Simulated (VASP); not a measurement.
# GaF (F-43m) in VASP: a series of runs

One crystal, GaF, is run at these levels: r2SCAN, B3LYP, PBEsol+D4, PBEsol+rVV10, RPBE+D3; tasks: single point, relaxation of cell and atoms.

Program: VASP 6.6.1. These are calculated values, not measurements. Logs are shortened: lines on timing, memory, paths and dates and some standing lists are left out, and cuts for length are marked.

### Step 1. Starting point

It takes space group F-43m (No. 216, cubic). Conventional cell: a = 5.154 Å, b = 5.154 Å, c = 5.154 Å, α = 90.00°, β = 90.00°, γ = 90.00°. Ga (site symmetry -43m) has 4 F at 2.23 Å as nearest neighbours. Around F (site symmetry -43m) lie 4 Ga at 2.23 Å.

The cell was built by a generator and needn't be a form met in nature.

### Step 2. Single point, r2SCAN

The input, INCAR:

```
ALGO = Normal ; EDIFF = 1E-6
ENCUT = 520 ; ISIF = 2
ISMEAR = -1 ; LASPH = T
LCHARG = T ; LELF = T
LMIXTAU = T ; LREAL = F
LVHAR = T ; LWAVE = F
METAGGA = R2SCAN ; NELM = 100
PREC = Accurate ; SIGMA = 0.05
```

The input, KPOINTS:

```
k-points
0
Gamma
  9 9 9
```

The input, POSCAR:

```
GaF
1.0
    0.0000000000      2.5769602800      2.5769602800
    2.5769602800      0.0000000000      2.5769602800
    2.5769602800      2.5769602800      0.0000000000
Ga F
1 1
Direct
    0.2500000000      0.2500000000      0.2500000000
    0.0000000000      0.0000000000      0.0000000000
```

Potentials or basis: VASP PAW PBE potentials, release 64 (Ga_d, F).

The run is started by

```
$ cat potpaw_PBE.64/Ga_d/POTCAR potpaw_PBE.64/F/POTCAR > POTCAR
$ mpirun -np 1 vasp_std > vasp.out
```

OUTCAR:

```text
EDIFF = 1E-6
   ENCUT = 520
   ISIF = 2
   ISMEAR = -1
   LASPH = T
   LREAL = F
   METAGGA = R2SCAN
   NELM = 100
   PREC = Accurate

 ion  position               nearest neighbor table
   1  0.250  0.250  0.250-   2 2.23   2 2.23   2 2.23   2 2.23
   2  0.000  0.000  0.000-   1 2.23   1 2.23   1 2.23   1 2.23

  LATTYP: Found a face centered cubic cell.
 ALAT       =     5.1539205600

  Lattice vectors:

 A1 = (   0.0000000000,   2.5769602800,   2.5769602800)
 A2 = (   2.5769602800,   0.0000000000,   2.5769602800)
 A3 = (   2.5769602800,   2.5769602800,   0.0000000000)

Analysis of symmetry for initial positions (statically):
=====================================================================
 Subroutine PRICEL returns:
 Original cell was already a primitive cell.

 Routine SETGRP: Setting up the symmetry group for a
 face centered cubic supercell.

 Subroutine GETGRP returns: Found 24 space group operations
 (whereof 24 operations were pure point group operations)
 out of a pool of 48 trial point group operations.

The static configuration has the point symmetry T_d .

Analysis of symmetry for dynamics (positions and initial velocities):
=====================================================================
 Subroutine PRICEL returns:
 Original cell was already a primitive cell.

 Routine SETGRP: Setting up the symmetry group for a
 face centered cubic supercell.

 Subroutine GETGRP returns: Found 24 space group operations
 (whereof 24 operations were pure point group operations)
 out of a pool of 48 trial point group operations.

The dynamic configuration has the point symmetry T_d .

 Subroutine INISYM returns: Found 24 space group operations
 (whereof 24 operations are pure point group operations),
 and found     1 'primitive' translations

----------------------------------------------------------------------------------------

                                     Primitive cell

  volume of cell :      34.2258

  direct lattice vectors                    reciprocal lattice vectors
     0.000000000  2.576960280  2.576960280    -0.194027050  0.194027050  0.194027050
     2.576960280  0.000000000  2.576960280     0.194027050 -0.194027050  0.194027050
     2.576960280  2.576960280  0.000000000     0.194027050  0.194027050 -0.194027050

  length of vectors
     3.644372178  3.644372178  3.644372178     0.336064708  0.336064708  0.336064708

  position of ions in fractional coordinates (direct lattice)
     0.250000000  0.250000000  0.250000000
     0.000000000  0.000000000  0.000000000

  ion indices of the primitive-cell ions
   primitive index   ion index
                 1           1
                 2           2

----------------------------------------------------------------------------------------

 KPOINTS: k-points

Automatic generation of k-mesh.
 Grid dimensions read from file:
 generate k-points for:    9    9    9

 Generating k-lattice:

  Cartesian coordinates                     Fractional coordinates (reciprocal lattice)
    -0.021558561  0.021558561  0.021558561     0.111111111  0.000000000  0.000000000
     0.021558561 -0.021558561  0.021558561     0.000000000  0.111111111  0.000000000
     0.021558561  0.021558561 -0.021558561     0.000000000  0.000000000  0.111111111

  Length of vectors
     0.037340523  0.037340523  0.037340523

  Shift w.r.t. Gamma in fractional coordinates (k-lattice)
     0.000000000  0.000000000  0.000000000

 Subroutine IBZKPT returns following result:
 ===========================================

 Found     35 irreducible k-points:

 Following reciprocal coordinates:
            Coordinates               Weight
  0.000000  0.000000  0.000000      1.000000
  0.111111  0.000000  0.000000      8.000000
  0.222222  0.000000  0.000000      8.000000
  0.333333  0.000000  0.000000      8.000000
  0.444444  0.000000  0.000000      8.000000
  0.111111  0.111111  0.000000      6.000000
[... 16 lines left out ...]
 -0.333333  0.333333  0.000000     12.000000
  0.444444  0.444444  0.000000      6.000000
 [... further k-points ...]
   k-points           NKPTS =     35   k-points in BZ     NKDIM =     35   number of bands    NBANDS=     14
   number of dos      NEDOS =    301   number of ions     NIONS =      2
   total plane-waves  NPLWV =  21952
   dimension x,y,z NGX =    28 NGY =   28 NGZ =   28
   dimension x,y,z NGXF=    56 NGYF=   56 NGZF=   56
   ions per type =               1   1
   NGX,Y,Z   is equivalent  to a cutoff of  12.77, 12.77, 12.77 a.u.
   NGXF,Y,Z  is equivalent  to a cutoff of  25.55, 25.55, 25.55 a.u.
 SYSTEM =  unknown system
   PREC   = accura    normal or accurate (medium, high low for compatibility)
   ISTART =      0    job   : 0-new  1-cont  2-samecut
   ICHARG =      2    charge: 1-file 2-atom 10-const
   ISPIN  =      1    spin polarized calculation?
   LNONCOLLINEAR =      F non collinear calculations
   LSORBIT =      F    spin-orbit coupling
   LASPH  =      T    aspherical Exc in radial PAW
   ENCUT  =  520.0 eV  38.22 Ry    6.18 a.u.   6.78  6.78  6.78*2*pi/ulx,y,z
   NELM   =    100;   NELMIN=  2; NELMDL= -5     # of ELM steps
   EDIFF  = 0.1E-05   stopping-criterion for ELM
   LREAL  =      F    real-space projection
   EDIFFG = 0.1E-04   stopping-criterion for IOM
   NSW    =      0    number of steps for IOM
   IBRION =     -1    ionic relax: 0-MD 1-quasi-New 2-CG
   NFREE  =      0    steps in history (QN), initial steepest desc. (CG)
   ISIF   =      2    stress and relaxation
   ISYM   =      2    0-nonsym 1-usesym 2-fastsym
   POTIM  = 0.5000    time-step for ionic-motion
   TEBEG  =    0.0;   TEEND  =   0.0 temperature during run
   PSTRESS=    0.0 pullay stress
   NELECT =      20.0000    total number of electrons
   NUPDOWN=      -1.0000    fix difference up-down
   EMIN   =  10.00;   EMAX   =-10.00  energy-range for DOS
   EFERMI =   0.00;   METHOD = LEGACY
   ISMEAR =    -1;   SIGMA  =   0.05  broadening in eV -4-tet -1-fermi 0-gaus
   EFERMI_NEDOS =   21; number of points for ismear=-14 and -15
   IALGO  =     38    algorithm
   IMIX   =      4    mixing-type and parameters
     AMIX     =   0.40;   BMIX     =  1.00
     AMIX_MAG =   1.60;   BMIX_MAG =  1.00
  volume/ion in A,a.u.               =      17.11       115.48
  Fermi-wavevector in a.u.,A,eV,Ry     =   1.368675  2.586421 25.487415  1.873272
  Thomas-Fermi vector in A             =   2.494618
   LORBIT       =      0    0 simple, 1 ext, 2 COOP (PROOUT), +10 PAW based schemes
   METAGGA = R2SCAN    functional components
   LHFCALC =     F    Hartree Fock is set to
   AEXX    =    0.0000 exact exchange contribution
   IVDW    =     0    specifies the selected vdW correction
   LEPSILON=     F    determine dielectric tensor
   LRPA    =     F    only Hartree local field effects (RPA)
 non-spin polarized calculation
  energy-cutoff  :      520.00
  volume of cell :       34.23
 maximum number of plane-waves:       944
   NGX = 13   NGY = 13   NGZ = 13

 number of electron      20.0000006 magnetization

 Free energy of the ion-electron system (eV)
  ---------------------------------------------------
  ext. energy  EPLUGINS =         0.00000000
  ---------------------------------------------------
  free energy    TOTEN  =       -16.88868160 eV

  energy without entropy =      -16.88868103  energy(sigma->0) =      -16.88868132

 E-fermi :   3.5090     XC(G=0): -10.0931

 val. band max:        2.9171423428   @ k =  -0.4444   0.4444   0.0000
 cond. band min:       4.0705991836   @ k =  -0.4444   0.4444   0.0000
 fundamental gap:      1.1534568408
 Fermi energy:         3.5090088613

 k-point     1 :       0.0000    0.0000    0.0000
  band No.  band energies     occupation
      1     -23.0475      2.00000
      2     -12.1070      2.00000
      3     -12.1070      2.00000
      4     -12.1069      2.00000
      5     -12.0129      2.00000
      6     -12.0129      2.00000
      7      -3.0244      2.00000
      8      -3.0244      2.00000
      9      -3.0244      2.00000
     10      -2.5416      2.00000
     11       9.8836      0.00000
     12       9.8837      0.00000
     13       9.8837      0.00000
     14      14.5844      0.00000

 k-point     2 :       0.1111    0.0000    0.0000
  band No.  band energies     occupation
      1     -23.0345      2.00000
      2     -12.1018      2.00000
      3     -12.1017      2.00000
      4     -12.0945      2.00000
      5     -12.0131      2.00000
      6     -12.0131      2.00000
      7      -3.7127      2.00000
      8      -3.0529      2.00000
      9      -3.0529      2.00000
     10      -1.7365      2.00000
     11       8.9483      0.00000
     12       9.8982      0.00000
     13       9.8983      0.00000
     14      15.3025      0.00000

 k-point     3 :       0.2222    0.0000    0.0000
  band No.  band energies     occupation
      1     -23.0027      2.00000
      2     -12.0906      2.00000
      3     -12.0905      2.00000
      4     -12.0592      2.00000
      5     -12.0116      2.00000
      6     -12.0116      2.00000
      7      -4.4469      2.00000
      8      -3.1240      2.00000
      9      -3.1239      2.00000
     10      -0.6670      2.00000
     11       7.3138      0.00000
     12       9.8972      0.00000
     13       9.8973      0.00000
     14      14.9398      0.00000
[... 324 lines left out ...]
 k-point    23 :      -0.3333    0.3333    0.0000
  band No.  band energies     occupation
      1     -22.9141      2.00000
      2     -12.0701      2.00000
      3     -12.0381      2.00000
      4     -12.0206      2.00000
      5     -12.0057      2.00000
      6     -11.9406      2.00000
      7      -4.9873      2.00000
      8      -4.0714      2.00000
      9      -3.4550      2.00000
     10       2.4965      2.00000
     11       5.3381      0.00000
     12       6.7277      0.00000
     13       9.6664      0.00000
     14      12.5540      0.00000

 k-point    24 :       0.4444    0.4444    0.0000
  band No.  band energies     occupation
      1     -22.9104      2.00000
      2     -12.0648      2.00000
      3     -12.0163      2.00000
      4     -12.0163      2.00000
      5     -11.9906      2.00000
      6     -11.9874      2.00000
      7      -5.0996      2.00000
      8      -3.6658      2.00000
      9      -3.6658      2.00000
     10       2.5547      2.00000
     11       4.2348      0.00000
     12       9.4640      0.00000
     13       9.4641      0.00000
     14       9.8466      0.00000

 [... further k-points ...]
[... 5 lines left out ...]
  --------------------------------------------------------------------------------------
  -------------------------------------------------------------------------------------
  Total        2.6431214      2.6431214      2.6431214      0.0000000      0.0000000     -0.0000000
  in kB      123.7298591    123.7298591    123.7298591      0.0000000      0.0000000     -0.0000000
  external PRESSURE =     123.7298591 kB  Pullay stress =       0.0000000 kB

 VOLUME and BASIS-vectors are now :
 -----------------------------------------------------------------------------
  energy-cutoff  :      520.00
  volume of cell :       34.23
      direct lattice vectors                 reciprocal lattice vectors
     0.000000000  2.576960280  2.576960280    -0.194027050  0.194027050  0.194027050
     2.576960280  0.000000000  2.576960280     0.194027050 -0.194027050  0.194027050
     2.576960280  2.576960280  0.000000000     0.194027050  0.194027050 -0.194027050

 POSITION                                       TOTAL-FORCE (eV/Angst)
 -----------------------------------------------------------------------------------
      1.28848      1.28848      1.28848         0.000000      0.000000      0.000000
      0.00000      0.00000      0.00000        -0.000000     -0.000000     -0.000000
 -----------------------------------------------------------------------------------
    total drift:                               -0.000006     -0.000006     -0.000005

  FREE ENERGIE OF THE ION-ELECTRON SYSTEM (eV)
  ---------------------------------------------------
  free  energy   TOTEN  =       -16.8886816031 eV

  energy  without entropy=      -16.8886810307  energy(sigma->0) =      -16.88868132
```

Run time: 85 s. Hardware: 1 thread of Intel Xeon Platinum 8488C (Sapphire Rapids), shared host; peak memory 0.16 GiB.

Results:

```
Free energy            : -16.8887 eV
Pressure               : 12.4 GPa
Band gap on the k mesh : 1.15 eV, direct
```

Caveat: the PAW data sets were made with another functional, which shifts forces and pressure a little; an odd mesh through Γ misses points on the zone boundary, where band edges often lie.

### Step 3. Relaxation of cell and atoms, B3LYP

POSCAR is that of step 2.

The input, INCAR.step1:

```
PREC = Accurate ; ENCUT = 600
EDIFF = 1E-5 ; ISMEAR = -1
SIGMA = 0.05 ; LREAL = F
LASPH = T ; NELM = 60
ALGO = Normal ; LWAVE = T
LCHARG = F ; GGA = PE
```

The input, INCAR.step2:

```
PREC = Accurate ; ENCUT = 600
EDIFF = 1E-7 ; ISMEAR = -1
SIGMA = 0.05 ; LREAL = F
LASPH = T ; NELM = 60
ALGO = Normal ; ISIF = 3
LWAVE = F ; LCHARG = F
GGA = B3 ; LHFCALC = T
AEXX = 0.2 ; AGGAX = 0.72
AGGAC = 0.81 ; ALDAC = 0.19
PRECFOCK = Fast ; HFRCUT = -1
IBRION = 2 ; NSW = 60
EDIFFG = -0.01 ; ISTART = 1
```

The input, KPOINTS:

```
Automatic mesh
0
Gamma
  5 5 5
```

Potentials or basis: VASP PAW PBE potentials, release 64 (Ga_d, F).

The run is started by

```
$ cat potpaw_PBE.64/Ga_d/POTCAR potpaw_PBE.64/F/POTCAR > POTCAR
$ cp INCAR.step1 INCAR
$ mpirun -np 1 vasp_std > vasp.out
$ cp INCAR.step2 INCAR
$ mpirun -np 1 vasp_std > vasp.out
```

Wall time 30 min (1 thread of Intel Xeon Platinum 8488C (Sapphire Rapids), shared host); peak memory 0.18 GiB.

The run converged. Its results:

| Quantity | Value |
| --- | --- |
| Free energy | -9.2302 eV |
| Relaxed volume | 23.54 Å³/atom |
| Relaxed cell | a = 4.053 Å, b = 4.053 Å, c = 4.053 Å, α = 60.00°, β = 60.00°, γ = 60.00° |
| Space group after relaxing (to 0.05 Å) | F-43m (No. 216) |
| Energy gained by relaxing | 261.8 meV/atom |
| Ionic steps | 4 |
| Pressure after relaxing | 0.0 GPa |
| Band gap on the k mesh | 4.20 eV, indirect (least direct gap 4.30 eV) |

The path:
```
step  energy change (eV)  largest force (eV/Å)  pressure (GPa)  volume (Å³)
   1              0.0000                0.0000           16.82        34.23
   2             -0.5019                0.0000            2.31        43.92
   3             -0.5165                0.0000           -1.20        48.98
   4             -0.5237                0.0000           -0.02        47.08
```

Final structure:
```
CELL_PARAMETERS angstrom
0.00000 2.86590 2.86590
2.86590 0.00000 2.86590
2.86590 2.86590 0.00000
ATOMIC_POSITIONS crystal
Ga 0.25000 0.25000 0.25000
F 0.00000 0.00000 0.00000
```

Levels at points of the mesh, in eV from the valence-band top:
| k point | band 7 | band 8 | band 9 | band 10 | band 11 | band 12 | band 13 | band 14 |
| --- | --- | --- | --- | --- | --- | --- | --- | --- |
| (0.00, 0.00, 0.00) | -3.92 | -3.71 | -3.71 | -3.71 | 8.20 | 8.20 | 8.20 | 11.55 |

Caveat: the k mesh is coarse (spacing up to 0.42 Å⁻¹), so the values aren't converged, least of all with exact exchange; the volume moved by over 15 % at a fixed basis, so the end points are rough; the PAW data sets were made with another functional, which shifts forces and pressure a little; an odd mesh through Γ misses points on the zone boundary, where band edges often lie.

### Step 4. Relaxation of cell and atoms, PBEsol+D4

The input, INCAR:

```
SYSTEM = GaF
PREC     = Accurate       ! precision mode
ENCUT    = 600            ! plane-wave cutoff, eV
EDIFF    = 1E-6           ! SCF threshold, eV
ISMEAR   = -1             ! smearing method
SIGMA    = 0.05           ! smearing width, eV
LREAL    = .FALSE.        ! projectors in reciprocal space
LASPH    = .TRUE.         ! aspherical terms in the spheres
NELM     = 60             ! most SCF steps
ALGO     = Normal         ! electronic algorithm
ISIF     = 3              ! what is computed and relaxed
LWAVE    = .FALSE.        ! write WAVECAR
LCHARG   = .FALSE.        ! write CHGCAR
GGA      = PS             ! functional
IVDW     = 13             ! dispersion correction
IBRION   = 2              ! ionic algorithm
NSW      = 60             ! ionic steps
EDIFFG   = -0.02          ! ionic threshold
```

The input, KPOINTS:

```
Automatic mesh
0
G
  9 9 9
  0 0 0
```

POSCAR is that of step 3.

The run is started by

```
$ cat potpaw_PBE.64/Ga_d/POTCAR potpaw_PBE.64/F/POTCAR > POTCAR
$ mpirun -np 1 vasp_std > vasp.out
```

It took 1.9 min on 1 thread of AMD EPYC 7R13 (Zen 3), shared host; peak memory 0.15 GiB.

The run converged. Its results:

* Free energy: -8.1394 eV
* Relaxed volume: 21.36 Å³/atom
* Relaxed cell: a = 3.924 Å, b = 3.924 Å, c = 3.924 Å, α = 60.00°, β = 60.00°, γ = 60.00°
* Space group after relaxing (to 0.05 Å): F-43m (No. 216)
* Energy gained by relaxing: 136.0 meV/atom
* Ionic steps: 7
* Pressure after relaxing: 0.1 GPa
* Band gap on the k mesh: 2.03 eV, direct
* Dispersion energy per atom: -0.138 eV

The path:
| step | energy change (eV) | largest force (eV/Å) | pressure (GPa) | volume (Å³) |
| --- | --- | --- | --- | --- |
| 1 | 0.0000 | 0.0000 | 9.69 | 34.23 |
| 2 | -0.2059 | 0.0000 | 5.17 | 39.61 |
| 3 | -0.1563 | 0.0000 | -4.21 | 49.47 |
| 4 | -0.2620 | 0.0000 | -1.89 | 44.32 |
| 5 | -0.2719 | 0.0000 | -0.27 | 42.92 |
| 6 | -0.2720 | 0.0000 | 0.22 | 42.71 |
| 7 | -0.2720 | 0.0000 | 0.13 | 42.72 |

Final structure:
```yaml
crystal:
  lattice:
    - [0.00000, 2.77453, 2.77453]
    - [2.77453, 0.00000, 2.77453]
    - [2.77453, 2.77453, 0.00000]
  atoms:
    - { symbol: Ga, position: [0.25000, 0.25000, 0.25000] }
    - { symbol: F, position: [0.00000, 0.00000, 0.00000] }
```

Levels at points of the mesh, in eV from the valence-band top:
| k point | band 6 | band 7 | band 8 | band 9 | band 10 | band 11 | band 12 | band 13 | band 14 |
| --- | --- | --- | --- | --- | --- | --- | --- | --- | --- |
| (0.00, 0.00, 0.00) | -13.55 | -4.29 | -3.79 | -3.79 | -3.79 | 6.56 | 6.56 | 6.56 | 10.09 |

Caveat: the volume moved by over 15 % at a fixed basis, so the end points are rough; the PAW data sets were made with another functional, which shifts forces and pressure a little; an odd mesh through Γ misses points on the zone boundary, where band edges often lie. Expect the measured gap to be larger: semilocal functionals such as PBEsol lack the derivative discontinuity.

### Step 5. Relaxation of cell and atoms, PBEsol+rVV10

The input, INCAR:

```
PREC = Accurate
ENCUT = 600
EDIFF = 1E-6
ISMEAR = -1
SIGMA = 0.05
LREAL = False
LASPH = True
NELM = 60
ALGO = Fast
ISIF = 3
LWAVE = False
LCHARG = False
GGA = PS
LUSE_VDW = True
IVDW_NL = 2
BPARAM = 20.0
CPARAM = 0.0093
IBRION = 2
NSW = 60
EDIFFG = -0.01
```

The input, KPOINTS:

```
regular mesh
0
Gamma
  9 9 9
```

POSCAR is that of step 4.

The run is started by

```
$ cat potpaw_PBE.64/Ga_d/POTCAR potpaw_PBE.64/F/POTCAR > POTCAR
$ mpirun -np 1 vasp_std > vasp.out
```

Run time: 2.9 min. Hardware: 1 thread of AMD EPYC 7R13 (Zen 3), shared host; peak memory 0.26 GiB.

The run converged. Its results:

```
Free energy                            : -7.5213 eV
Relaxed volume                         : 21.06 Å³/atom
Relaxed cell                           : a = 3.905 Å, b = 3.905 Å, c = 3.905 Å, α = 60.00°, β = 60.00°, γ = 60.00°
Space group after relaxing (to 0.05 Å) : F-43m (No. 216)
Energy gained by relaxing              : 106.8 meV/atom
Ionic steps                            : 4
Pressure after relaxing                : 0.0 GPa
Band gap on the k mesh                 : 1.94 eV, direct
```

The path:
```csv
step,energy change (eV),largest force (eV/Å),pressure (GPa),volume (Å³)
1,0.0000,0.0000,10.33,34.23
2,-0.2016,0.0000,1.87,39.99
3,-0.2130,0.0000,-0.39,42.59
4,-0.2136,0.0000,-0.04,42.11
```

Final structure:
```
CELL_PARAMETERS angstrom
0.00000 2.76143 2.76143
2.76143 0.00000 2.76143
2.76143 2.76143 0.00000
ATOMIC_POSITIONS crystal
Ga 0.25000 0.25000 0.25000
F 0.00000 0.00000 0.00000
```

Levels at points of the mesh, in eV from the valence-band top:
```tsv
k point	band 6	band 7	band 8	band 9	band 10	band 11	band 12	band 13	band 14
(0.00, 0.00, 0.00)	-13.58	-4.37	-3.90	-3.90	-3.90	6.56	6.56	6.56	10.09
```

Caveat: the volume moved by over 15 % at a fixed basis, so the end points are rough; the PAW data sets were made with another functional, which shifts forces and pressure a little; an odd mesh through Γ misses points on the zone boundary, where band edges often lie.

[end of part 1 of 2]
